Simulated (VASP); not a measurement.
# CsBrClF (P4mm) in VASP: further runs

Runs on CsBrClF. Level: PBE. Tasks: single point, relaxation of cell and atoms.

Everything below comes from runs of VASP 6.6.1. Logs are shortened: lines on timing, memory, paths and dates and some standing lists are left out, and cuts for length are marked.

## Step 1: The cell of the first run

The structure is tetragonal, space group P4mm (No. 99). Conventional cell: a = 4.322 Å, b = 4.322 Å, c = 7.380 Å, α = 90.00°, β = 90.00°, γ = 90.00°. Cs (site symmetry 4mm) has 4 F at 3.12 Å and 4 Cl at 3.83 Å and 4 Br at 4.13 Å and 4 Cs at 4.32 Å within 4.4 Å. Within 3.0 Å of Cl (site symmetry 4mm) lie 1 Br at 2.30 Å and 1 F at 2.92 Å. Within 2.9 Å of Br (site symmetry 4mm) lie 1 F at 2.16 Å and 1 Cl at 2.30 Å. F (site symmetry 4mm) has 1 Br at 2.16 Å and 1 Cl at 2.92 Å and 4 Cs at 3.12 Å within 3.2 Å.

## Step 2: Single point, PBE

Contents of INCAR:

```
SYSTEM = CsBrClF
PREC     = Accurate       ! precision mode
ENCUT    = 520            ! plane-wave cutoff, eV
EDIFF    = 1E-6           ! SCF threshold, eV
ISMEAR   = 0              ! smearing method
SIGMA    = 0.03           ! smearing width, eV
LREAL    = .FALSE.        ! projectors in reciprocal space
LASPH    = .TRUE.         ! aspherical terms in the spheres
NELM     = 100            ! most SCF steps
ALGO     = Normal         ! electronic algorithm
ISIF     = 2              ! what is computed and relaxed
LWAVE    = .FALSE.        ! write WAVECAR
LCHARG   = .FALSE.        ! write CHGCAR
GGA      = PE             ! functional
NBANDS   = 23             ! bands
```

Contents of KPOINTS:

```
Automatic mesh
0
G
  6 6 4
  0 0 0
```

Contents of POSCAR:

```
CsBrClF
1.0
    4.3221152224      0.0000000000      0.0000000000
    0.0000000000      4.3221152224      0.0000000000
    0.0000000000      0.0000000000      7.3802357789
Cs Cl Br F
1 1 1 1
Direct
    0.0000000000      0.0000000000      0.0373667134
    0.5000000000      0.5000000000      0.3491241823
    0.5000000000      0.5000000000      0.6602871673
    0.5000000000      0.5000000000     -0.0467780629
```

Potentials or basis: VASP PAW PBE potentials, release 64 (Cs_sv, Cl, Br, F).

On the command line:

```bash
cat potpaw_PBE.64/Cs_sv/POTCAR potpaw_PBE.64/Cl/POTCAR potpaw_PBE.64/Br/POTCAR potpaw_PBE.64/F/POTCAR > POTCAR
mpirun -np 1 vasp_std > vasp.out
```

OUTCAR:

```text
SYSTEM = CsBrClF
   PREC = Accurate
   ENCUT = 520
   EDIFF = 1E-6
   ISMEAR = 0
   LREAL = .FALSE.
   LASPH = .TRUE.
   NELM = 100
   ISIF = 2
   GGA = PE

 ion  position               nearest neighbor table
   1  0.000  0.000  0.037-
   2  0.500  0.500  0.349-   3 2.30
   3  0.500  0.500  0.660-   4 2.16   2 2.30
   4  0.500  0.500  0.953-   3 2.16

  LATTYP: Found a simple tetragonal cell.
 ALAT       =     4.3221152224
 C/A-ratio  =     1.7075518350

  Lattice vectors:

 A1 = (   4.3221152224,   0.0000000000,   0.0000000000)
 A2 = (   0.0000000000,   4.3221152224,   0.0000000000)
 A3 = (   0.0000000000,   0.0000000000,   7.3802357789)

Analysis of symmetry for initial positions (statically):
=====================================================================
 Subroutine PRICEL returns:
 Original cell was already a primitive cell.

 Routine SETGRP: Setting up the symmetry group for a
 simple tetragonal supercell.

 Subroutine GETGRP returns: Found  8 space group operations
 (whereof  8 operations were pure point group operations)
 out of a pool of 16 trial point group operations.

The static configuration has the point symmetry C_4v.

Analysis of symmetry for dynamics (positions and initial velocities):
=====================================================================
 Subroutine PRICEL returns:
 Original cell was already a primitive cell.

 Routine SETGRP: Setting up the symmetry group for a
 simple tetragonal supercell.

 Subroutine GETGRP returns: Found  8 space group operations
 (whereof  8 operations were pure point group operations)
 out of a pool of 16 trial point group operations.

The dynamic configuration has the point symmetry C_4v.

 Subroutine INISYM returns: Found  8 space group operations
 (whereof  8 operations are pure point group operations),
 and found     1 'primitive' translations

----------------------------------------------------------------------------------------

                                     Primitive cell

  volume of cell :     137.8678

  direct lattice vectors                    reciprocal lattice vectors
     4.322115222  0.000000000  0.000000000     0.231368196  0.000000000  0.000000000
     0.000000000  4.322115222  0.000000000     0.000000000  0.231368196  0.000000000
     0.000000000  0.000000000  7.380235779     0.000000000  0.000000000  0.135497026

  length of vectors
     4.322115222  4.322115222  7.380235779     0.231368196  0.231368196  0.135497026

  position of ions in fractional coordinates (direct lattice)
     0.000000000  0.000000000  0.037366713
     0.500000000  0.500000000  0.349124182
     0.500000000  0.500000000  0.660287167
     0.500000000  0.500000000  0.953221937

  ion indices of the primitive-cell ions
   primitive index   ion index
                 1           1
                 2           2
                 3           3
                 4           4

----------------------------------------------------------------------------------------

 KPOINTS: Automatic mesh

Automatic generation of k-mesh.
 Grid dimensions read from file:
 generate k-points for:    6    6    4

 Generating k-lattice:

  Cartesian coordinates                     Fractional coordinates (reciprocal lattice)
     0.038561366  0.000000000  0.000000000     0.166666667  0.000000000  0.000000000
     0.000000000  0.038561366  0.000000000     0.000000000  0.166666667  0.000000000
     0.000000000  0.000000000  0.033874257     0.000000000  0.000000000  0.250000000

  Length of vectors
     0.038561366  0.038561366  0.033874257

  Shift w.r.t. Gamma in fractional coordinates (k-lattice)
     0.000000000  0.000000000  0.000000000

 Subroutine IBZKPT returns following result:
 ===========================================

 Found     30 irreducible k-points:

 Following reciprocal coordinates:
            Coordinates               Weight
  0.000000  0.000000  0.000000      1.000000
  0.166667  0.000000  0.000000      4.000000
  0.333333  0.000000  0.000000      4.000000
  0.500000  0.000000  0.000000      2.000000
  0.166667  0.166667  0.000000      4.000000
  0.333333  0.166667  0.000000      8.000000
[... 16 lines left out ...]
  0.333333  0.000000  0.500000      4.000000
  0.500000  0.000000  0.500000      2.000000
 [... further k-points ...]
   k-points           NKPTS =     30   k-points in BZ     NKDIM =     30   number of bands    NBANDS=     23
   number of dos      NEDOS =    301   number of ions     NIONS =      4
   total plane-waves  NPLWV =  57344
   dimension x,y,z NGX =    32 NGY =   32 NGZ =   56
   dimension x,y,z NGXF=    64 NGYF=   64 NGZF=  112
   ions per type =               1   1   1   1
   NGX,Y,Z   is equivalent  to a cutoff of  12.31, 12.31, 12.61 a.u.
   NGXF,Y,Z  is equivalent  to a cutoff of  24.62, 24.62, 25.23 a.u.
 SYSTEM =  CsBrClF
   PREC   = accura    normal or accurate (medium, high low for compatibility)
   ISTART =      0    job   : 0-new  1-cont  2-samecut
   ICHARG =      2    charge: 1-file 2-atom 10-const
   ISPIN  =      1    spin polarized calculation?
   LNONCOLLINEAR =      F non collinear calculations
   LSORBIT =      F    spin-orbit coupling
   LASPH  =      T    aspherical Exc in radial PAW
   ENCUT  =  520.0 eV  38.22 Ry    6.18 a.u.   8.04  8.04 13.72*2*pi/ulx,y,z
   NELM   =    100;   NELMIN=  2; NELMDL= -5     # of ELM steps
   EDIFF  = 0.1E-05   stopping-criterion for ELM
   LREAL  =      F    real-space projection
   EDIFFG = 0.1E-04   stopping-criterion for IOM
   NSW    =      0    number of steps for IOM
   IBRION =     -1    ionic relax: 0-MD 1-quasi-New 2-CG
   NFREE  =      0    steps in history (QN), initial steepest desc. (CG)
   ISIF   =      2    stress and relaxation
   ISYM   =      2    0-nonsym 1-usesym 2-fastsym
   POTIM  = 0.5000    time-step for ionic-motion
   TEBEG  =    0.0;   TEEND  =   0.0 temperature during run
   PSTRESS=    0.0 pullay stress
   NELECT =      30.0000    total number of electrons
   NUPDOWN=      -1.0000    fix difference up-down
   EMIN   =  10.00;   EMAX   =-10.00  energy-range for DOS
   EFERMI =   0.00;   METHOD = LEGACY
   ISMEAR =     0;   SIGMA  =   0.03  broadening in eV -4-tet -1-fermi 0-gaus
   EFERMI_NEDOS =   21; number of points for ismear=-14 and -15
   IALGO  =     38    algorithm
   IMIX   =      4    mixing-type and parameters
     AMIX     =   0.40;   BMIX     =  1.00
     AMIX_MAG =   1.60;   BMIX_MAG =  1.00
  volume/ion in A,a.u.               =      34.47       232.59
  Fermi-wavevector in a.u.,A,eV,Ry     =   0.984678  1.860772 13.192086  0.969591
  Thomas-Fermi vector in A             =   2.115929
   LORBIT       =      0    0 simple, 1 ext, 2 COOP (PROOUT), +10 PAW based schemes
   GGA     = PE    functional components
   LHFCALC =     F    Hartree Fock is set to
   AEXX    =    0.0000 exact exchange contribution
   IVDW    =     0    specifies the selected vdW correction
   LEPSILON=     F    determine dielectric tensor
   LRPA    =     F    only Hartree local field effects (RPA)
 non-spin polarized calculation
 Gauss-broadening in eV      SIGMA  =   0.03
  energy-cutoff  :      520.00
  volume of cell :      137.87
 maximum number of plane-waves:      3768
   NGX = 17   NGY = 17   NGZ = 27

 number of electron      29.9999989 magnetization

 Free energy of the ion-electron system (eV)
  ---------------------------------------------------
  ext. energy  EPLUGINS =         0.00000000
  ---------------------------------------------------
  free energy    TOTEN  =       -11.88002515 eV

  energy without entropy =      -11.88002515  energy(sigma->0) =      -11.88002515

 E-fermi :  -1.0085     XC(G=0):  -7.2576

 val. band max:       -1.1575730519   @ k =   0.5000   0.0000   0.5000
 cond. band min:       1.0761682836   @ k =   0.0000   0.0000   0.5000
 fundamental gap:      2.2337413355
 Fermi energy:        -1.0085288026

 k-point     1 :       0.0000    0.0000    0.0000
  band No.  band energies     occupation
      1     -22.2291      2.00000
      2     -20.7957      2.00000
      3     -16.1562      2.00000
      4     -13.8469      2.00000
      5      -7.6991      2.00000
      6      -7.5113      2.00000
[... 15 lines left out ...]
     22       7.7973      0.00000
     23       8.0263      0.00000

 k-point     2 :       0.1667    0.0000    0.0000
  band No.  band energies     occupation
      1     -22.2155      2.00000
      2     -20.8037      2.00000
      3     -16.1470      2.00000
      4     -13.8364      2.00000
      5      -7.7072      2.00000
      6      -7.5999      2.00000
[... 15 lines left out ...]
     22       7.9278      0.00000
     23       8.1579      0.00000

 k-point     3 :       0.3333    0.0000    0.0000
  band No.  band energies     occupation
      1     -22.1874      2.00000
      2     -20.8204      2.00000
      3     -16.1284      2.00000
      4     -13.8153      2.00000
      5      -7.7968      2.00000
      6      -7.6961      2.00000
[... 15 lines left out ...]
     22       7.8606      0.00000
     23       7.9631      0.00000

 k-point     4 :       0.5000    0.0000    0.0000
  band No.  band energies     occupation
      1     -22.1730      2.00000
      2     -20.8290      2.00000
      3     -16.1190      2.00000
      4     -13.8047      2.00000
      5      -7.8768      2.00000
      6      -7.7057      2.00000
[... 15 lines left out ...]
     22       7.8345      0.00000
     23       8.2214      0.00000

 k-point     5 :       0.1667    0.1667    0.0000
  band No.  band energies     occupation
      1     -22.2046      2.00000
      2     -20.8073      2.00000
      3     -16.1378      2.00000
      4     -13.8260      2.00000
      5      -7.6974      2.00000
      6      -7.6568      2.00000
[... 434 lines left out ...]
 k-point    22 :       0.1667    0.0000    0.5000
  band No.  band energies     occupation
      1     -22.2146      2.00000
      2     -20.8040      2.00000
      3     -16.1850      2.00000
      4     -13.7449      2.00000
      5      -7.7841      2.00000
      6      -7.5959      2.00000
[... 15 lines left out ...]
     22       7.3891      0.00000
     23       7.9792      0.00000

 k-point    23 :       0.3333    0.0000    0.5000
  band No.  band energies     occupation
      1     -22.1865      2.00000
      2     -20.8204      2.00000
      3     -16.1657      2.00000
      4     -13.7270      2.00000
      5      -7.8314      2.00000
      6      -7.7069      2.00000
[... 15 lines left out ...]
     22       7.2546      0.00000
     23       8.0780      0.00000

 k-point    24 :       0.5000    0.0000    0.5000
  band No.  band energies     occupation
      1     -22.1722      2.00000
      2     -20.8290      2.00000
      3     -16.1560      2.00000
      4     -13.7181      2.00000
      5      -7.8976      2.00000
      6      -7.7162      2.00000
[... 15 lines left out ...]
     22       7.8722      0.00000
     23       7.9423      0.00000

 [... further k-points ...]

------------------------ aborting loop because EDIFF is reached ----------------------------------------

  FORCE on cell =-STRESS in cart. coord.  units (eV):
  Direction    XX          YY          ZZ          XY          YZ          ZX
  --------------------------------------------------------------------------------------
  -------------------------------------------------------------------------------------
  Total       -0.0271513     -0.0271513     -0.0715173      0.0000000      0.0000000      0.0000000
  in kB       -0.3155282     -0.3155282     -0.8311104      0.0000000      0.0000000      0.0000000
  external PRESSURE =      -0.4873889 kB  Pullay stress =       0.0000000 kB

 VOLUME and BASIS-vectors are now :
 -----------------------------------------------------------------------------
  energy-cutoff  :      520.00
  volume of cell :      137.87
      direct lattice vectors                 reciprocal lattice vectors
     4.322115222  0.000000000  0.000000000     0.231368196  0.000000000  0.000000000
     0.000000000  4.322115222  0.000000000     0.000000000  0.231368196  0.000000000
     0.000000000  0.000000000  7.380235779     0.000000000  0.000000000  0.135497026

 POSITION                                       TOTAL-FORCE (eV/Angst)
 -----------------------------------------------------------------------------------
      0.00000      0.00000      0.27578         0.000000      0.000000      0.002145
      2.16106      2.16106      2.57662         0.000000      0.000000      0.029735
      2.16106      2.16106      4.87307         0.000000     -0.000000     -0.046890
      2.16106      2.16106      7.03500         0.000000     -0.000000      0.015010
 -----------------------------------------------------------------------------------
    total drift:                                0.000000     -0.000000      0.000228

  FREE ENERGIE OF THE ION-ELECTRON SYSTEM (eV)
  ---------------------------------------------------
  free  energy   TOTEN  =       -11.8800251458 eV

  energy  without entropy=      -11.8800251458  energy(sigma->0) =      -11.88002515
```

Wall time 58 s (1 thread of Intel Xeon Platinum 8375C at 2.90GHz (Ice Lake), shared host); peak memory 0.29 GiB.

What came out:

```yaml
Free_energy: -11.8800 eV
Pressure: 0.0 GPa
Largest_force: 0.047 eV/Å
Band_gap_on_the_k_mesh: 2.23 eV (least direct gap 2.29 eV)
```

Forces in eV/Å, atoms in the order of the input:
```
Cs   0.000  0.000  0.002
Cl   0.000  0.000  0.030
Br   0.000  0.000 -0.047
F    0.000  0.000  0.015
```

Levels at points of the mesh, in eV from the valence-band top:
| k point | band 12 | band 13 | band 14 | band 15 | band 16 | band 17 | band 18 | band 19 |
| --- | --- | --- | --- | --- | --- | --- | --- | --- |
| (0.00, 0.00, 0.00) | -1.72 | -1.72 | -0.15 | -0.15 | 3.29 | 4.75 | 5.64 | 6.46 |
| (0.50, 0.00, 0.00) | -2.07 | -1.68 | -0.66 | -0.11 | 3.27 | 6.50 | 6.75 | 7.21 |
| (0.50, 0.50, 0.00) | -2.01 | -2.01 | -0.59 | -0.59 | 3.39 | 6.00 | 7.42 | 7.42 |
| (0.00, 0.00, 0.50) | -1.80 | -1.39 | -0.06 | -0.06 | 2.23 | 5.59 | 5.71 | 6.08 |
| (0.50, 0.00, 0.50) | -1.85 | -1.38 | -0.60 | 0.00 | 2.56 | 6.15 | 6.69 | 7.62 |
| (0.50, 0.50, 0.50) | -1.95 | -1.36 | -0.49 | -0.49 | 2.45 | 6.90 | 6.90 | 7.03 |

Caveat: spin-orbit coupling is left out, which moves the levels of the heavy elements. A k mesh can miss the band edges.

(Part 1 of 2 ends here.)
